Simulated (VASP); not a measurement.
All values below come from TPSS meta-GGA, VASP's PBE PAW potentials (set 64) (plane waves; VASP).

The input files of a VASP run:

**INCAR**
```
# general
SYSTEM  = Zn atom
PREC    = Normal
ENCUT   = 520
LREAL   = .False.   # projection in real space or not
LASPH   = .True.
ISYM    = 0

# electronic loop
EDIFF   = 1E-6   # SCF stop (eV)
NELM    = 200   # most electronic steps
ALGO    = All
LMAXMIX = 4
LMIXTAU = .True.

# smearing
ISMEAR  = 0   # Gaussian
SIGMA   = 0.01   # width (eV)

# functional
METAGGA = TPSS

# spin
ISPIN   = 2   # spin-polarised
MAGMOM  = 0
NUPDOWN = 0

# output
LWAVE   = .False.
LCHARG  = .False.
LORBIT  = 10
```

KPOINTS:
```
Automatic mesh
0
Gamma
1 1 1
0 0 0
```

**POSCAR**
```
Zn atom
1.0
 12.0000000000   0.0000000000   0.0000000000
  0.0000000000  12.5000000000   0.0000000000
  0.0000000000   0.0000000000  13.0000000000
Zn
1
Cartesian
  0.0000000000   0.0000000000   0.0000000000
```

POTCAR, in this order: Zn (PBE.64 set). Program: vasp_gam. Read from the step before: WAVECAR.

The resulting files:

**OUTCAR**
```
 ion  position               nearest neighbor table
   1  0.000  0.000  0.000-
 Subroutine IBZKPT returns following result:
 Found      1 irreducible k-points:

 Following reciprocal coordinates:
            Coordinates               Weight
  0.000000  0.000000  0.000000      1.000000
   k-points           NKPTS =      1   k-points in BZ     NKDIM =      1   number of bands    NBANDS=     10
   number of dos      NEDOS =    301   number of ions     NIONS =      1
   total plane-waves  NPLWV = 392000
   dimension x,y,z NGX =    70 NGY =   70 NGZ =   80
   dimension x,y,z NGXF=   140 NGYF=  140 NGZF=  160
   ions per type =               1
   PREC   = normal    normal or accurate (medium, high low for compatibility)
   ISTART =      1    job   : 0-new  1-cont  2-samecut
   ICHARG =      0    charge: 1-file 2-atom 10-const
   ISPIN  =      2    spin polarized calculation?
   LNONCOLLINEAR =      F non collinear calculations
   LSORBIT =      F    spin-orbit coupling
   INIWAV =      1    electr: 0-lowe 1-rand  2-diag
   ENCUT  =  520.0 eV  38.22 Ry    6.18 a.u.  22.31 23.24 24.17*2*pi/ulx,y,z
   NELM   =    200;   NELMIN=  2; NELMDL=  0     # of ELM steps
   EDIFF  = 0.1E-05   stopping-criterion for ELM
   LREAL  =      F    real-space projection
   NLSPLINE    = F    spline interpolate recip. space projectors
   LMAXMIX     =    4 max onsite mixed and CHGCAR
   VOSKOWN=      0    Vosko Wilk Nusair interpolation
   EDIFFG = 0.1E-04   stopping-criterion for IOM
   NSW    =      0    number of steps for IOM
   NBLOCK =      1;   KBLOCK =      1    inner block; outer block
   IBRION =     -1    ionic relax: 0-MD 1-quasi-New 2-CG
   NFREE  =      0    steps in history (QN), initial steepest desc. (CG)
   ISIF   =      2    stress and relaxation
   ISYM   =      0    0-nonsym 1-usesym 2-fastsym
   TEIN   =    0.0    initial temperature
   TEBEG  =    0.0;   TEEND  =   0.0 temperature during run
   SMASS  =  -3.00    Nose mass-parameter (am)
   PSTRESS=    0.0 pullay stress
   NELECT =      12.0000    total number of electrons
   EFERMI =   0.00;   METHOD = LEGACY
   ISMEAR =     0;   SIGMA  =   0.01  broadening in eV -4-tet -1-fermi 0-gaus
   IALGO  =     58    algorithm
   LDIAG  =      T    sub-space diagonalisation (order eigenvalues)
   IMIX   =      4    mixing-type and parameters
     AMIX     =   0.40;   BMIX     =  1.00
     AMIX_MAG =   1.60;   BMIX_MAG =  1.00
     AMIN     =   0.10
   METAGGA = TPSS    functional components
   VOSKOWN =     0    Vosko Wilk Nusair interpolation
   LHFCALC =     F    Hartree Fock is set to
   LHFONE  =     F    Hartree Fock one center treatment
   AEXX    =    0.0000 exact exchange contribution
   IVDW    =     0    specifies the selected vdW correction
   LEPSILON=     F    determine dielectric tensor
   LRPA    =     F    only Hartree local field effects (RPA)
  energy-cutoff  :      520.00
  volume of cell :     1950.00
      direct lattice vectors                 reciprocal lattice vectors
    12.000000000  0.000000000  0.000000000     0.083333333  0.000000000  0.000000000
     0.000000000 12.500000000  0.000000000     0.000000000  0.080000000  0.000000000
     0.000000000  0.000000000 13.000000000     0.000000000  0.000000000  0.076923077
 k-point     1 :   0.0000 0.0000 0.0000  plane waves:   26244
 maximum number of plane-waves:     26244
```

File OSZICAR:
```
       N       E                     dE             d eps       ncg     rms           ort
SDA:   1    -0.764292483567E+01   -0.76429E+01    0.00000E+00    10   0.375E+00   0.000E+00
CGA:   2    -0.776837964653E+01   -0.12545E+00   -0.12542E+00    10   0.271E+00   0.358E-03
CGA:   3    -0.780748579625E+01   -0.39106E-01   -0.39222E-01    10   0.910E-02  -0.621E-03
CGA:   4    -0.780999458654E+01   -0.25088E-02   -0.25109E-02    10   0.438E-03  -0.253E-04
CGA:   5    -0.781012780835E+01   -0.13322E-03   -0.13454E-03    10   0.565E-04  -0.138E-04
CGA:   6    -0.781013815135E+01   -0.10343E-04   -0.10589E-04    10   0.135E-04   0.838E-05
SDA:   7    -0.781014241834E+01   -0.42670E-05   -0.45431E-05    10   0.348E-05  -0.369E-05
SDA:   8    -0.781014272671E+01   -0.30837E-06   -0.44368E-06    10   0.708E-06   0.136E-05
   1 F= -.78101427E+01 E0= -.78101427E+01  d E =-.474860E-12  mag=    -0.0000
```

**OUTCAR**
```
------------------------ aborting loop because EDIFF is reached ----------------------------------------
  FORCE on cell =-STRESS in cart. coord.  units (eV):
  Direction    XX          YY          ZZ          XY          YZ          ZX
  --------------------------------------------------------------------------------------
  Total       -0.1116130     -0.1016478     -0.1041142     -0.0000000      0.0000250      0.0000132
  in kB       -0.0917046     -0.0835168     -0.0855433     -0.0000000      0.0000206      0.0000108
  external PRESSURE =      -0.0869216 kB  Pullay stress =       0.0000000 kB
  volume of cell :     1950.00
      direct lattice vectors                 reciprocal lattice vectors
    12.000000000  0.000000000  0.000000000     0.083333333  0.000000000  0.000000000
     0.000000000 12.500000000  0.000000000     0.000000000  0.080000000  0.000000000
     0.000000000  0.000000000 13.000000000     0.000000000  0.000000000  0.076923077
 POSITION                                       TOTAL-FORCE (eV/Angst)
 -----------------------------------------------------------------------------------
      0.00000      0.00000      0.00000         0.000000      0.000000     -0.000000
 -----------------------------------------------------------------------------------
    total drift:                                0.000000      0.000000     -0.000000
  FREE ENERGIE OF THE ION-ELECTRON SYSTEM (eV)
  ---------------------------------------------------
  free  energy   TOTEN  =        -7.8101427267 eV

  energy  without entropy=       -7.8101427267  energy(sigma->0) =       -7.81014273

 total charge

# of ion       s       p       d       tot
------------------------------------------
    1        0.881   0.000   9.772  10.653

 magnetization (x)

# of ion       s       p       d       tot
------------------------------------------
    1        0.000   0.000  -0.000  -0.000
```
(Selected blocks of OUTCAR.)

OUTCAR:
```
 val. band max:       -5.8791408427   @ k =   0.0000   0.0000   0.0000

 cond. band min:      -0.9300794408   @ k =   0.0000   0.0000   0.0000


 Fermi energy:        -5.8351229850

 spin component 1

 k-point     1 :       0.0000    0.0000    0.0000
  band No.  band energies     occupation
      1     -10.2070      1.00000
      2     -10.2069      1.00000
      3     -10.2067      1.00000
      4     -10.2067      1.00000
      5     -10.2065      1.00000
      6      -5.8791      1.00000
      7      -0.9301      0.00000
      8      -0.9264      0.00000
      9      -0.9215      0.00000
     10      -0.1630      0.00000

 Fermi energy:        -5.8351229850

 spin component 2

 k-point     1 :       0.0000    0.0000    0.0000
  band No.  band energies     occupation
      1     -10.2070      1.00000
      2     -10.2069      1.00000
      3     -10.2067      1.00000
      4     -10.2067      1.00000
      5     -10.2065      1.00000
      6      -5.8791      1.00000
      7      -0.9301      0.00000
      8      -0.9264      0.00000
      9      -0.9215      0.00000
     10      -0.1630      0.00000
```

The atom is in its closed-shell ground state, with 3d and 4s filled and no moment.

The cell is a free atom in a box.
